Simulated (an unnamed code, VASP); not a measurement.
# Ni (zigzag Ni chain) in two plane-wave programs

One calculation is typed for both programs; each brings its own data sets. How far apart do they land? Of the first pair: The structure shown is the start of the unnamed-code relaxation below; VASP solves that cell, so the two are compared at the walk's first step.

Calculated with the unnamed code; plane waves, with VASP 6.6.1 beside it; PBE.

## Step 1: Starting point

The cell holds 2 atoms: 2 Ni. Its edges and angles: a = 9.000 Å, b = 7.500 Å, c = 4.160 Å, α = 90.0°, β = 90.0°, γ = 90.0°. Vacuum lies along a and b. The structure's axis is c.

## Step 2: unnamed code: relaxation, PBE

The unnamed code runs on its default PAW (the set named soft_2) files.

The two programs are compared at the cell with which this relaxation starts, whose forces are those of its first step.

Input file input.yaml:

```yaml
crystal:
  lattice:
    - [9.0, 0.0, 0.0]
    - [0.0, 7.5, 0.0]
    - [0.0, 0.0, 4.1604490576]
  atoms:
    - { symbol: Ni, position: [0.438551389, 0.5, 0.0], spin: 1.0 }
    - { symbol: Ni, position: [0.561448611, 0.5, 0.5], spin: 1.0 }
magnetization:
  spin_polarized: true
kpoints:
  mp_grid: { grid: [1, 1, 20] }
scf:
  occupations: { method: fermi_dirac, width: 0.05 }
hamiltonian:
  xc: pbe
relax:
  cell: { fix: [a, b, alpha, beta, gamma] }
  max_steps: 60
```

Started as:

```sh
dft run input.yaml --threads 4 --pin off --max-ram 8192MiB --backend cpu --events-out ev --progress --plain --runs-dir out
```

Numbers of over 12 decimals in the logs are rounded to 6 here.

The log of the run:

```text
Engine: dft, x86_64-unknown-linux-gnu
Pseudopotentials: kind: paw
Pseudopotential: Ni, paw, valence charge 18, recommended cutoff 420 eV (normal), Ni.paw
Functional definition: PBE
  parameter kappa = 0.804
  parameter beta = 0.066725
  exchange = pbe_x(kappa = kappa, mu = beta*pi^2/3)
  correlation = pbe_c(beta = beta)
Crystal: 2 atoms, lattice volume = 280.830 Å³
Basis set: ecut = 420 eV, 5475 PW (Γ), exchange–correlation on 128×108×60 points (8 copies of the dense FFT grid, shifted against one another)
Bands: 23, of which v1, the nominal top of the filled ones, is band 18 counted from 1 (17 counted from 0)
Symmetry: 8 space group operations
Space group: Pmma (ITA 51), of the structure as read, at distance tolerance 6.5e-5 Å
Magnetic group: BNS 51.289 (UNI 387), of the structure as read, at distance tolerance 6.5e-5 Å
k-points: 11 of 20
Non-local potential: Ni, projectors of the file, l = 0: 3, l = 1: 2, l = 2: 3, l = 3: 1
PAW form: soft (Blöchl's): semilocal exchange-correlation on the pseudo side does not see the compensation charge
PAW one-centre angular grid: Ni, 590 points (default); XC on 64 Gauss nodes
Initial density: superposition of atomic densities (neutral atoms: chi_scale 0, normalization atom)
Starting moments: Σ|m| = 2 μB on 2 of 2 sites
Initial wavefunctions: pseudopotential atomic-orbital guess
Functional: x = pbe(κ = 0.804, μ = 0.219515), c = pbe(β = 0.066725)
SCF iter   1: F=—  HF=-11671.878208 eV  |F-HF|=—  |Δ(HF+E_count)|=         —  Δρ=2.96e-2 (↑2.96e-2 ↓1.61e-2)  dr2=5.06e0  dr2_m=1.91e-1  M=2.148 μB ∫|m|=2.237 μB  β_m=0.30  ethr=3.10e-3  ⟨swp⟩=6.2  Hψ=2500  notcnv=0
Mixer restart at iter 1: flushing history
preconditioner: auto → LDOS  [metal: Δε(μ)=0.005 eV  Ē_g=4.006 eV  σ=0.050 eV  W_gap=0.02  n_scr=38 (ndim 8)  ℏωp=9.9 eV  f_vac=0.721  D(μ)=9.67/eV (n_scr^D=72)]
spin=Collinear: LDOS preconditioning applied to the charge; magnetization (m = ρ↑ − ρ↓) channel mixes plain (no charge-response kernel on spin).
SCF iter   2: F=—  HF=-11672.536914 eV  |F-HF|=—  |Δ(HF+E_count)|=   6.59e-1  Δρ=1.60e-2 (↑1.60e-2 ↓8.02e-3)  dr2=1.40e0  dr2_m=1.43e-1  M=2.208 μB ∫|m|=2.327 μB  β_m=0.48  ethr=3.10e-3  ⟨swp⟩=3.0  Hψ=1072  notcnv=0
SCF iter   3: F=—  HF=-11673.761361 eV  |F-HF|=—  |Δ(HF+E_count)|=    1.22e0  Δρ=5.08e-3 (↑5.08e-3 ↓4.60e-3)  dr2=1.52e-1  dr2_m=1.34e-2  M=2.120 μB ∫|m|=2.323 μB  β_m=0.55  ethr=3.10e-3  ⟨swp⟩=3.1  Hψ=950  notcnv=0
SCF iter   4: F=—  HF=-11674.094295 eV  |F-HF|=—  |Δ(HF+E_count)|=         —  Δρ=2.50e-3 (↑1.32e-3 ↓2.50e-3)  dr2=6.91e-3  dr2_m=4.95e-3  M=2.096 μB ∫|m|=2.333 μB  β_m=0.55  ethr=4.22e-4  ⟨swp⟩=3.0  Hψ=1000  notcnv=0
Mixer restart at iter 4: flushing history
SCF iter   5: F=—  HF=-11674.125757 eV  |F-HF|=—  |Δ(HF+E_count)|=   3.15e-2  Δρ=2.10e-3 (↑5.80e-4 ↓2.10e-3)  dr2=3.47e-3  dr2_m=3.62e-3  M=2.073 μB ∫|m|=2.313 μB  β_m=0.77  ethr=1.92e-5  ⟨swp⟩=2.5  Hψ=961  notcnv=0
SCF iter   6: F=—  HF=-11674.142856 eV  |F-HF|=—  |Δ(HF+E_count)|=   1.71e-2  Δρ=1.08e-3 (↑9.25e-4 ↓1.08e-3)  dr2=1.91e-3  dr2_m=1.29e-3  M=2.058 μB ∫|m|=2.309 μB  β_m=0.89  ethr=9.64e-6  ⟨swp⟩=2.5  Hψ=936  notcnv=0
SCF iter   7: F=—  HF=-11674.145572 eV  |F-HF|=—  |Δ(HF+E_count)|=   2.72e-3  Δρ=8.02e-4 (↑1.74e-4 ↓8.02e-4)  dr2=1.06e-3  dr2_m=4.69e-4  M=2.017 μB ∫|m|=2.281 μB  β_m=0.92  ethr=5.30e-6  ⟨swp⟩=2.5  Hψ=939  notcnv=0
SCF iter   8: F=—  HF=-11674.145331 eV  |F-HF|=—  |Δ(HF+E_count)|=   2.40e-4  Δρ=1.70e-4 (↑1.43e-4 ↓1.70e-4)  dr2=1.57e-4  dr2_m=5.91e-6  M=2.020 μB ∫|m|=2.284 μB  β_m=0.88  ethr=2.94e-6  ⟨swp⟩=2.1  Hψ=818  notcnv=0
SCF iter   9: F=—  HF=-11674.145280 eV  |F-HF|=—  |Δ(HF+E_count)|=   5.13e-5  Δρ=6.26e-5 (↑3.93e-5 ↓6.26e-5)  dr2=1.63e-6  dr2_m=4.82e-6  M=2.023 μB ∫|m|=2.286 μB  β_m=0.94  ethr=4.37e-7  ⟨swp⟩=2.0  Hψ=783  notcnv=0
SCF iter  10: F=—  HF=-11674.145279 eV  |F-HF|=—  |Δ(HF+E_count)|=   7.29e-7  Δρ=4.23e-5 (↑8.77e-6 ↓4.23e-5)  dr2=2.13e-6  dr2_m=1.35e-6  M=2.024 μB ∫|m|=2.287 μB  β_m=0.97  ethr=4.53e-9  ⟨swp⟩=2.0  Hψ=878  notcnv=0
SCF iter  11: F=—  HF=-11674.145281 eV  |F-HF|=—  |Δ(HF+E_count)|=   1.39e-6  Δρ=1.53e-5 (↑5.40e-6 ↓1.53e-5)  dr2=2.41e-7  dr2_m=2.43e-7  M=2.024 μB ∫|m|=2.287 μB  β_m=0.95  ethr=4.53e-9  ⟨swp⟩=2.4  Hψ=860  notcnv=0
SCF iter  12: F=—  HF=-11674.145281 eV  |F-HF|=—  |Δ(HF+E_count)|=   5.23e-8  Δρ=6.56e-6 (↑1.89e-6 ↓6.56e-6)  dr2=4.88e-8  dr2_m=4.06e-8  M=2.024 μB ∫|m|=2.287 μB  β_m=0.97  ethr=6.68e-10  ⟨swp⟩=2.0  Hψ=669  notcnv=0
SCF iter  13: F=-11674.145281 eV  HF=-11674.145281 eV  |F-HF|=5.06e-10  |Δ(HF+E_count)|=   1.26e-8  Δρ=9.74e-7 (↑8.84e-7 ↓9.74e-7)  dr2=3.65e-10  dr2_m=1.88e-9  M=2.024 μB ∫|m|=2.287 μB  ethr=1.36e-10  ⟨swp⟩=2.0  Hψ=1539  notcnv=0
SCF 1 converged in 13 iterations: F = -11674.145281 eV  dr2 = 3.65e-10
  greatest PAW one-centre occupation: 1.002 electrons in one spin orbital (limit 2), on the Ni atom at site 1 (counted from 0), in its partial waves of l = 1
[...]
SCF iter  13: F=—  HF=-11675.402125 eV  |F-HF|=—  |Δ(HF+E_count)|=  4.87e-10  Δρ=4.82e-8 (↑9.01e-9 ↓4.82e-8)  dr2=2.50e-12  dr2_m=8.80e-13  M=1.966 μB ∫|m|=2.091 μB  β_m=0.94  ethr=1.00e-12  ⟨swp⟩=1.9  Hψ=662  notcnv=0
SCF iter  14: F=-11675.402125 eV  HF=-11675.402125 eV  |F-HF|=1.09e-11  |Δ(HF+E_count)|=  4.18e-11  Δρ=4.41e-8 (↑1.62e-8 ↓4.41e-8)  dr2=2.37e-12  dr2_m=4.47e-13  M=1.966 μB ∫|m|=2.091 μB  ethr=1.00e-12  ⟨swp⟩=6.2  Hψ=3060  notcnv=0
SCF 13 converged in 14 iterations: F = -11675.402125 eV  dr2 = 2.37e-12
relax step  13: F+E_penalty+E_count = -11675.40212529 eV  Δ(F+E_penalty+E_count) = -3.059e-2 eV  max|allowed force component| = 5.210e-3 eV/Å  Δτ_max = 0.0361 Å  P = -0.037 GPa  Ω = 156.082 Å³  energy of the carried Pulay correction = +5.741e-3 eV  fix = [a, b, alpha, beta, gamma]  reactions: a +0.072, b -0.120 GPa  (14 SCF iters, accepted)
[...]
relax step  14: F+E_penalty+E_count = -11675.40218861 eV  Δ(F+E_penalty+E_count) = -6.331e-5 eV  max|allowed force component| = 4.779e-3 eV/Å  Δτ_max = 0.0013 Å  P = -0.005 GPa  Ω = 155.758 Å³  energy of the carried Pulay correction = +5.761e-3 eV  fix = [a, b, alpha, beta, gamma]  reactions: a +0.072, b -0.120 GPa  (7 SCF iters, dr2 threshold 1.03e-8 eV, accepted)
[...]
relax step  15: F+E_penalty+E_count = -11675.39829856 eV  Δ(F+E_penalty+E_count) = +3.890e-3 eV  max|allowed force component| = 5.898e-3 eV/Å  Δτ_max = 0.0000 Å  P = -0.006 GPa  Ω = 155.758 Å³  fix = [a, b, alpha, beta, gamma]  reactions: a +0.074, b -0.124 GPa  stress off target by 3.02e-2 GPa on what of the cell is left free  SCF on the basis re-selected at this cell (its energy is not comparable with the rows above)  (10 SCF iters)
basis re-selected at this cell: Δ(F+E_penalty+E_count) = +3.890e-3 eV, ΔP = -0.002 GPa vs the last step (what re-selecting the basis moved, of the pressure what is left beyond the Pulay correction that the steps carried, after the strain that the cell walked since its last selection, with what the two solves' SCF thresholds leave and, on support functions, any second-order correction that the steps lacked; it is no measure of the basis error at this ecutwfc). The dense FFT grid was sized anew with the basis: this SCF ran on 64×54×16 points, the steps before it on 64×54×30, so part of this shift can come from that change (see relax.cell in the input reference). [rest of the remark cut]
SCF converged after 10 iterations
Magnetization: 1.9656 μB (18.9828 up, 17.0172 down)
Absolute magnetization: 2.0911 μB (∫|ρ↑−ρ↓|, with the PAW one-centre terms)
Spin contamination: 0.0229 ħ² per cell (⟨S²⟩ above its minimum at these occupations)
Per-site moments (μB) at R_I (Å): [(0.947564, 0.951025), (0.947564, 0.951025)]
Free energy (F): -11675.398299 eV
Harris-Foulkes:  -11675.398299 eV  (|F-HF|=6.37e-11)
Internal energy: -11675.356270 eV  (E = F + TS)
E sigma→0 (E₀):  -11675.377284 eV
Entropy (-TS):   -0.042028 eV (-21.014 meV/atom)
Fermi energy:    -1.392178 eV
--- Per-component energies (eV) ---
  E_band       = -1251.546433
  E_kinetic    = 562.079227
  E_local      = -18667.957787  (includes V_loc(G=0)·N_el)
  E_nonlocal   = 1283.711390
  E_hartree    = 8424.756723
  E_xc         = -163.716829
  E_vxc        = -210.472484  (∫ρ·V_xc dr)
  E_paw        = -3269.328399  (= ΣΔE_a)
  E_vpaw       = -1068.420940  (= ΣTr[D̂ρ^β])
  E_aug_tail   = 0.000959  (compensation charges beyond the density's cutoff)
  E_ewald      = 155.098446
  E_smearing   = -0.042028  (= −TS)
  E_closure    = 0.000000  (closes the sum)
  Σ components = -11675.398299   (vs F -11675.398299, Δ=0.00e0)
--- Forces (eV/Å), atoms counted from 1 ---
  atom   1  Ni    -0.00589792    -0.00000000    -0.00000000
  atom   2  Ni     0.00589792     0.00000000     0.00000000
  max |Σ_I F_I| component: 8.67e-19 eV/Å
--- Stress (GPa, compression-positive) ---
        0.073932       0.000000       0.000000
        0.000000      -0.123548      -0.000000
        0.000000      -0.000000       0.030225
  P = ⅓ Tr σ = -0.0065 GPa (-0.065 kbar)
--- Relaxed structure (14 steps of the walk, 13 accepted, 1 SCFs on fresh bases) ---
  F+E_penalty+E_count = -11675.39829856 eV   max|allowed force component| = 5.898e-3 eV/Å   (the final SCF, on the basis selected at the relaxed cell)
  cell:  # Å, volume = 155.7579 Å³
    - [9.0, 0, 0]
    - [0, 7.5, 0]
    - [0, 0, 2.307524]
  atoms:
    - { symbol: Ni, position: [0.389108, 0.5, 0] }
    - { symbol: Ni, position: [0.610892, 0.5, 0.5] }
```

It took 23 s on 4 threads of Intel Xeon Platinum 8559C (Emerald Rapids), shared host; peak memory 0.67 GiB.

The column dr2 measures how far the density is from self-consistency, as an energy; F and HF (Harris–Foulkes) agree once it is small.

## Step 3: VASP: single point, PBE, start cell, pair 1

The same cell, functional, mesh and smearing now go to VASP, with its own data sets.

Lines of VASP's logs that name or quote its potential files are left out.

Input file INCAR:

```
SYSTEM = Ni
PREC = Accurate
ENCUT = 520
EDIFF = 1E-06
NELM = 200
ISMEAR = -1
SIGMA = 0.05
LREAL = .FALSE.
ALGO = Normal
GGA = PE
NBANDS = 19
ISPIN = 2
MAGMOM = 0.95 0.95
LASPH = .TRUE.
LMAXMIX = 4
LORBIT = 11
LWAVE = .FALSE.
LCHARG = .FALSE.
ISIF = 2
GGA_COMPAT = .FALSE.
KPAR = 2
```

Input file POSCAR:

```
Ni
1.0
    9.0000000000      0.0000000000      0.0000000000
    0.0000000000      7.5000000000      0.0000000000
    0.0000000000      0.0000000000      4.1604490000
Ni
2
Direct
    0.4385514444      0.5000000000      0.0000000000
    0.5614485556      0.5000000000      0.5000001202
```

Input file KPOINTS:

```
Automatic mesh
0
Gamma
1 1 20
0 0 0
```

The projector-augmented-wave data sets are Ni (PBE family, release 64).

Started as:

```sh
mpirun -np 2 vasp_std
```

The log of the run:

```text
[banner, memory and clock lines left out]
running    2 mpi-ranks, on    1 nodes
 distrk:  each k-point on    1 cores,    2 groups
 distr:  one band on    1 cores,    1 groups

 POSCAR found type information on POSCAR Ni
 POSCAR found :  1 types and       2 ions
 LDA part: xc-table for (Slater+PW92), standard interpolation
 POSCAR, INCAR and KPOINTS ok, starting setup
 FFT: planning ... GRIDC
 FFT: planning ... GRID_SOFT
 FFT: planning ... GRID
 WAVECAR not read
 entering main loop
       N       E                     dE             d eps       ncg     rms          rms(c)
DAV:   1     0.877073949887E+02    0.87707E+02   -0.61424E+03   836   0.742E+02
DAV:   2    -0.320489743788E+01   -0.90912E+02   -0.81620E+02   872   0.177E+02
DAV:   3    -0.628080847161E+01   -0.30759E+01   -0.30340E+01   998   0.380E+01
DAV:   4    -0.631267717179E+01   -0.31869E-01   -0.31857E-01  1057   0.516E+00
DAV:   5    -0.631305007830E+01   -0.37291E-03   -0.37290E-03   947   0.371E-01    0.802E+00
DAV:   6    -0.624639037601E+01    0.66660E-01   -0.93988E+00   881   0.396E+01    0.863E+00
DAV:   7    -0.571653538242E+01    0.52985E+00   -0.31429E+00   889   0.202E+01    0.204E+00
DAV:   8    -0.570152444377E+01    0.15011E-01   -0.10437E-01   848   0.223E+00    0.123E+00
DAV:   9    -0.569137788675E+01    0.10147E-01   -0.25775E-02   848   0.173E+00    0.484E-01
DAV:  10    -0.569271917622E+01   -0.13413E-02   -0.61195E-03   890   0.913E-01    0.260E-01
DAV:  11    -0.569399331795E+01   -0.12741E-02   -0.18467E-03   878   0.536E-01    0.114E-01
DAV:  12    -0.569404243057E+01   -0.49113E-04   -0.63551E-04   851   0.356E-01    0.638E-02
DAV:  13    -0.569434499710E+01   -0.30257E-03   -0.30591E-04   854   0.159E-01    0.387E-02
DAV:  14    -0.569457207270E+01   -0.22708E-03   -0.11555E-04   860   0.966E-02    0.239E-02
DAV:  15    -0.569470850555E+01   -0.13643E-03   -0.83863E-05   875   0.720E-02    0.217E-02
DAV:  16    -0.569480084306E+01   -0.92338E-04   -0.29145E-05   863   0.496E-02    0.174E-02
DAV:  17    -0.569489774817E+01   -0.96905E-04   -0.13486E-05   872   0.367E-02    0.641E-03
DAV:  18    -0.569493210368E+01   -0.34356E-04   -0.30649E-06   856   0.146E-02    0.271E-03
DAV:  19    -0.569495456877E+01   -0.22465E-04   -0.25038E-06   850   0.976E-03    0.208E-03
DAV:  20    -0.569495832353E+01   -0.37548E-05   -0.41836E-07   751   0.440E-03    0.110E-03
DAV:  21    -0.569495963664E+01   -0.13131E-05   -0.17116E-07   702   0.282E-03    0.582E-04
DAV:  22    -0.569495986774E+01   -0.23110E-06   -0.42239E-08   709   0.164E-03
   1 F= -.56949599E+01 E0= -.56751011E+01  d E =-.397174E-01  mag=     1.9883
```

(Part 1 of 2 ends here.)

[Lines on the potential files, build, host, timing and source positions are cut from VASP's logs without a mark.]

[Logs are printed without paths, hosts, clocks, repeated set-up lines and the standing remarks that a program may print on its own settings, such as how far it seeks lower states.]

[Hosts, paths, dates, database ids (printed as entryN), source tags and the programs' standing remarks are cut or masked in the printed files.]

[VASP runs that did not converge can be left out without a line of their own.]
